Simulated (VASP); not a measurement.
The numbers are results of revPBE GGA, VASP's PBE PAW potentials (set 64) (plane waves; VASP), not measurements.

Input for VASP

INCAR:
```
SYSTEM=PbI2
PREC=Accurate; ENCUT=520; LREAL=.FALSE.
LASPH=.TRUE.
EDIFF=1E-7; NELM=100; ALGO=Normal
LMAXMIX=4
ISMEAR=0; SIGMA=0.05
GGA=RE
IBRION=2; NSW=30; ISIF=4
EDIFFG=-0.01
LWAVE=.FALSE.; LCHARG=.FALSE.
```

KPOINTS:
```
K-points
0
G
 6 6 3
```

**POSCAR**
```
PbI2
1
    2.4314608717    -4.2114139497     0.0000000000
    2.4314608717     4.2114139497     0.0000000000
    0.0000000000     0.0000000000     9.2366737137
Pb I
1 2
Direct
  0.0000000000   0.0000000000   0.0000000000
  0.3333330000   0.6666670000   0.2034649358
  0.6666670000   0.3333330000   0.7965350642
```

POTCAR, in this order: Pb_d I (PBE.64 set). Program: vasp_std.

Output

**OUTCAR**
```
 ion  position               nearest neighbor table
   1  0.000  0.000  0.000-   2 3.38   3 3.38   3 3.38   2 3.38   3 3.38   2 3.38
   2  0.333  0.667  0.203-   1 3.38   1 3.38   1 3.38
   3  0.667  0.333  0.797-   1 3.38   1 3.38   1 3.38
  LATTYP: Found a hexagonal cell.
 ALAT       =     4.8629219021
 C/A-ratio  =     1.8994081952
 Subroutine PRICEL returns:
 Original cell was already a primitive cell.
 Subroutine GETGRP returns: Found 12 space group operations
The static configuration has the point symmetry D_3d.
The dynamic configuration has the point symmetry D_3d.
 Subroutine INISYM returns: Found 12 space group operations
 Subroutine IBZKPT returns following result:
 Found     17 irreducible k-points:

 Following reciprocal coordinates:
            Coordinates               Weight
  0.000000  0.000000  0.000000      1.000000
  0.166667  0.000000  0.000000      6.000000
  0.333333  0.000000  0.000000      6.000000
  0.500000  0.000000  0.000000      3.000000
  0.166667  0.166667  0.000000      6.000000
  0.333333  0.166667  0.000000     12.000000
  0.333333  0.333333  0.000000      2.000000
  0.000000  0.000000  0.333333      2.000000
  0.166667  0.000000  0.333333      6.000000
  0.000000  0.166667  0.333333      6.000000
  0.333333  0.000000  0.333333      6.000000
  0.000000  0.333333  0.333333      6.000000
  0.500000  0.000000  0.333333      6.000000
  0.166667  0.166667  0.333333     12.000000
  0.333333  0.166667  0.333333     12.000000
 -0.166667  0.500000  0.333333     12.000000
  0.333333  0.333333  0.333333      4.000000
   k-points           NKPTS =     17   k-points in BZ     NKDIM =     17   number of bands    NBANDS=     18
   number of dos      NEDOS =    301   number of ions     NIONS =      3
   total plane-waves  NPLWV =  90720
   dimension x,y,z NGX =    36 NGY =   36 NGZ =   70
   dimension x,y,z NGXF=    72 NGYF=   72 NGZF=  140
...
```

**OSZICAR**
```
       N       E                     dE             d eps       ncg     rms          rms(c)
DAV:   1     0.233442338795E+03    0.23344E+03   -0.11060E+04   612   0.127E+03
DAV:   2     0.127907209548E+02   -0.22065E+03   -0.21568E+03   796   0.305E+02
DAV:   3    -0.755414813619E+01   -0.20345E+02   -0.20270E+02   736   0.103E+02
DAV:   4    -0.827909469182E+01   -0.72495E+00   -0.72441E+00   802   0.284E+01
DAV:   5    -0.829290320577E+01   -0.13809E-01   -0.13808E-01   786   0.291E+00    0.296E+00
DAV:   6    -0.795468126778E+01    0.33822E+00   -0.83661E-01   722   0.567E+00    0.202E+00
DAV:   7    -0.794308909802E+01    0.11592E-01   -0.30924E-01   704   0.266E+00    0.120E+00
DAV:   8    -0.795046814704E+01   -0.73790E-02   -0.40538E-02   626   0.183E+00    0.264E-01
DAV:   9    -0.795037427570E+01    0.93871E-04   -0.93348E-03   656   0.677E-01    0.103E-01
DAV:  10    -0.795057592230E+01   -0.20165E-03   -0.12671E-03   648   0.261E-01    0.468E-02
DAV:  11    -0.795060361228E+01   -0.27690E-04   -0.35617E-04   688   0.104E-01    0.211E-02
DAV:  12    -0.795059489470E+01    0.87176E-05   -0.32750E-05   804   0.322E-02    0.810E-03
DAV:  13    -0.795059024771E+01    0.46470E-05   -0.17274E-05   642   0.229E-02    0.131E-02
DAV:  14    -0.795059016166E+01    0.86058E-07   -0.80742E-07   776   0.538E-03
   1 F= -.79505902E+01 E0= -.79505902E+01  d E =-.795059E+01
       N       E                     dE             d eps       ncg     rms          rms(c)
DAV:   1    -0.795519587438E+01   -0.46056E-02   -0.23434E-01   628   0.265E+00    0.218E-01
DAV:   2    -0.795571013094E+01   -0.51426E-03   -0.97563E-03   632   0.685E-01    0.851E-02
DAV:   3    -0.795556258915E+01    0.14754E-03   -0.29904E-04   788   0.167E-01    0.599E-02
DAV:   4    -0.795546513909E+01    0.97450E-04   -0.20868E-04   772   0.152E-01    0.206E-02
DAV:   5    -0.795545948362E+01    0.56555E-05   -0.37321E-05   744   0.431E-02    0.814E-03
DAV:   6    -0.795545521768E+01    0.42659E-05   -0.22280E-06   796   0.107E-02    0.564E-03
DAV:   7    -0.795545109339E+01    0.41243E-05   -0.31043E-06   704   0.930E-03    0.150E-03
DAV:   8    -0.795545068057E+01    0.41282E-06   -0.33200E-07   630   0.316E-03    0.164E-03
DAV:   9    -0.795545043033E+01    0.25024E-06   -0.20726E-07   564   0.284E-03    0.542E-04
DAV:  10    -0.795545040555E+01    0.24782E-07   -0.15708E-08   398   0.116E-03
   2 F= -.79554504E+01 E0= -.79554504E+01  d E =-.486024E-02
       N       E                     dE             d eps       ncg     rms          rms(c)
DAV:   1    -0.796444840765E+01   -0.89980E-02   -0.21041E+00   628   0.796E+00    0.672E-01
DAV:   2    -0.796926829566E+01   -0.48199E-02   -0.89385E-02   632   0.201E+00    0.255E-01
DAV:   3    -0.796795102019E+01    0.13173E-02   -0.26449E-03   702   0.409E-01    0.181E-01
DAV:   4    -0.796703390000E+01    0.91712E-03   -0.19152E-03   790   0.359E-01    0.601E-02
DAV:   5    -0.796698575081E+01    0.48149E-04   -0.30077E-04   704   0.127E-01    0.243E-02
DAV:   6    -0.796694268037E+01    0.43070E-04   -0.24378E-05   848   0.373E-02    0.162E-02
DAV:   7    -0.796690551796E+01    0.37162E-04   -0.25280E-05   712   0.285E-02    0.470E-03
DAV:   8    -0.796689956803E+01    0.59499E-05   -0.51540E-06   746   0.119E-02    0.539E-03
DAV:   9    -0.796689785168E+01    0.17164E-05   -0.14854E-06   566   0.751E-03    0.146E-03
DAV:  10    -0.796689774879E+01    0.10289E-06   -0.13795E-07   568   0.307E-03    0.408E-04
DAV:  11    -0.796689774021E+01    0.85829E-08   -0.21977E-08   362   0.127E-03
   3 F= -.79668977E+01 E0= -.79668977E+01  d E =-.163076E-01
       N       E                     dE             d eps       ncg     rms          rms(c)
DAV:   1    -0.796300646014E+01    0.38913E-02   -0.83851E+00   628   0.159E+01    0.143E+00
DAV:   2    -0.798416652650E+01   -0.21160E-01   -0.37347E-01   634   0.405E+00    0.522E-01
DAV:   3    -0.797903728780E+01    0.51292E-02   -0.10566E-02   694   0.803E-01    0.375E-01
DAV:   4    -0.797517337800E+01    0.38639E-02   -0.77975E-03   786   0.645E-01    0.124E-01
DAV:   5    -0.797500011328E+01    0.17326E-03   -0.11529E-03   714   0.251E-01    0.479E-02
DAV:   6    -0.797481789250E+01    0.18222E-03   -0.10611E-04   828   0.792E-02    0.305E-02
DAV:   7    -0.797467150809E+01    0.14638E-03   -0.90156E-05   706   0.566E-02    0.983E-03
DAV:   8    -0.797462482564E+01    0.46682E-04   -0.38931E-05   738   0.335E-02    0.119E-02
DAV:   9    -0.797461948651E+01    0.53391E-05   -0.52989E-06   782   0.135E-02    0.190E-03
DAV:  10    -0.797461920075E+01    0.28576E-06   -0.39397E-07   696   0.413E-03    0.150E-03
DAV:  11    -0.797461915208E+01    0.48675E-07   -0.26251E-08   416   0.115E-03
   4 F= -.79746192E+01 E0= -.79746192E+01  d E =-.240290E-01
       N       E                     dE             d eps       ncg     rms          rms(c)
DAV:   1    -0.797463511449E+01   -0.15914E-04   -0.17613E-01   628   0.229E+00    0.189E-01
DAV:   2    -0.797503567348E+01   -0.40056E-03   -0.73181E-03   638   0.596E-01    0.729E-02
DAV:   3    -0.797492156414E+01    0.11411E-03   -0.22816E-04   700   0.123E-01    0.520E-02
DAV:   4    -0.797484213257E+01    0.79432E-04   -0.16311E-04   758   0.996E-02    0.178E-02
DAV:   5    -0.797483361098E+01    0.85216E-05   -0.27202E-05   696   0.332E-02    0.805E-03
DAV:   6    -0.797482898706E+01    0.46239E-05   -0.20457E-06   760   0.105E-02    0.534E-03
DAV:   7    -0.797482422329E+01    0.47638E-05   -0.34021E-06   696   0.970E-03    0.143E-03
DAV:   8    -0.797482392483E+01    0.29846E-06   -0.31220E-07   644   0.319E-03    0.177E-03
DAV:   9    -0.797482374144E+01    0.18339E-06   -0.20395E-07   564   0.262E-03    0.572E-04
DAV:  10    -0.797482375653E+01   -0.15088E-07   -0.28532E-08   408   0.129E-03
   5 F= -.79748238E+01 E0= -.79748238E+01  d E =-.242336E-01
       N       E                     dE             d eps       ncg     rms          rms(c)
DAV:   1    -0.799129993804E+01   -0.16476E-01   -0.88504E-01   620   0.715E+00    0.654E-01
DAV:   2    -0.798293363342E+01    0.83663E-02   -0.28243E-02   680   0.148E+00    0.352E-01
DAV:   3    -0.797816701120E+01    0.47666E-02   -0.61737E-03   698   0.565E-01    0.168E-01
DAV:   4    -0.797722916693E+01    0.93784E-03   -0.19160E-03   850   0.415E-01    0.301E-02
DAV:   5    -0.797710057829E+01    0.12859E-03   -0.20075E-04   706   0.118E-01    0.257E-02
DAV:   6    -0.797696925501E+01    0.13132E-03   -0.83903E-05   730   0.526E-02    0.929E-03
DAV:   7    -0.797692845672E+01    0.40798E-04   -0.23989E-05   738   0.288E-02    0.890E-03
DAV:   8    -0.797691838356E+01    0.10073E-04   -0.10652E-05   714   0.175E-02    0.113E-03
DAV:   9    -0.797691804410E+01    0.33946E-06   -0.50149E-07   790   0.545E-03    0.748E-04
DAV:  10    -0.797691801907E+01    0.25026E-07   -0.29717E-08   388   0.154E-03
   6 F= -.79769180E+01 E0= -.79769180E+01  d E =-.209426E-02
       N       E                     dE             d eps       ncg     rms          rms(c)
DAV:   1    -0.804444826860E+01   -0.67530E-01   -0.40498E+00   620   0.152E+01    0.141E+00
DAV:   2    -0.800591898081E+01    0.38529E-01   -0.13175E-01   692   0.318E+00    0.754E-01
DAV:   3    -0.798410907069E+01    0.21810E-01   -0.26556E-02   690   0.109E+00    0.367E-01
DAV:   4    -0.797945348563E+01    0.46556E-02   -0.93172E-03   862   0.682E-01    0.639E-02
DAV:   5    -0.797910537920E+01    0.34811E-03   -0.74436E-04   708   0.224E-01    0.554E-02
DAV:   6    -0.797869362922E+01    0.41175E-03   -0.42706E-04   692   0.122E-01    0.218E-02
DAV:   7    -0.797854084944E+01    0.15278E-03   -0.10589E-04   736   0.752E-02    0.199E-02
DAV:   8    -0.797848708417E+01    0.53765E-04   -0.50569E-05   718   0.398E-02    0.319E-03
DAV:   9    -0.797848422199E+01    0.28622E-05   -0.32374E-06   776   0.130E-02    0.167E-03
DAV:  10    -0.797848413751E+01    0.84473E-07   -0.17875E-07   594   0.342E-03
   7 F= -.79784841E+01 E0= -.79784841E+01  d E =-.366038E-02
```

**OUTCAR**
```
------------------------ aborting loop because EDIFF is reached ----------------------------------------
  FORCE on cell =-STRESS in cart. coord.  units (eV):
  Direction    XX          YY          ZZ          XY          YZ          ZX
  --------------------------------------------------------------------------------------
  Total        0.0158818      0.0158818     -0.0055890      0.0000000      0.0000000     -0.0000000
  in kB        0.1345143      0.1345143     -0.0473369      0.0000000      0.0000000     -0.0000000
  external PRESSURE =       0.0738972 kB  Pullay stress =       0.0000000 kB
  volume of cell :      189.17
      direct lattice vectors                 reciprocal lattice vectors
     2.379567918 -4.121532644  0.000000000     0.210122181 -0.121314094  0.000000000
     2.379567918  4.121532644 -0.000000000     0.210122181  0.121314094  0.000000000
    -0.000000000  0.000000000  9.643928232    -0.000000000  0.000000000  0.103692186
  FREE ENERGIE OF THE ION-ELECTRON SYSTEM (eV)
  ---------------------------------------------------
  free  energy   TOTEN  =        -7.9784841375 eV

  energy  without entropy=       -7.9784841375  energy(sigma->0) =       -7.97848414

 reached required accuracy - stopping structural energy minimisation
```
(Selected blocks of OUTCAR.)

**CONTCAR**
```
PbI2
   1.00000000000000
     2.3795679181759795   -4.1215326441576581    0.0000000000000000
     2.3795679181759795    4.1215326441576581   -0.0000000000000000
    -0.0000000000000000    0.0000000000000000    9.6439282319761457
  Pb              I
     1     2
Direct
     0.0000000000000000    0.0000000000000000    0.0000000000000000
     0.3333330000000032    0.6666669999999968    0.1919503897695090
     0.6666669999999968    0.3333330000000032    0.8080496102304910
```

Without a dispersion term in the relaxation, distances and binding between the weakly bound layers, chains or molecules are unreliable, and so is what depends on them.

The compound is PbI2 in the 1T layered structure. This cell is one point of a volume scan, at 1.06 of the reference volume. Symmetry was kept, so distortions that lower it aren't found.
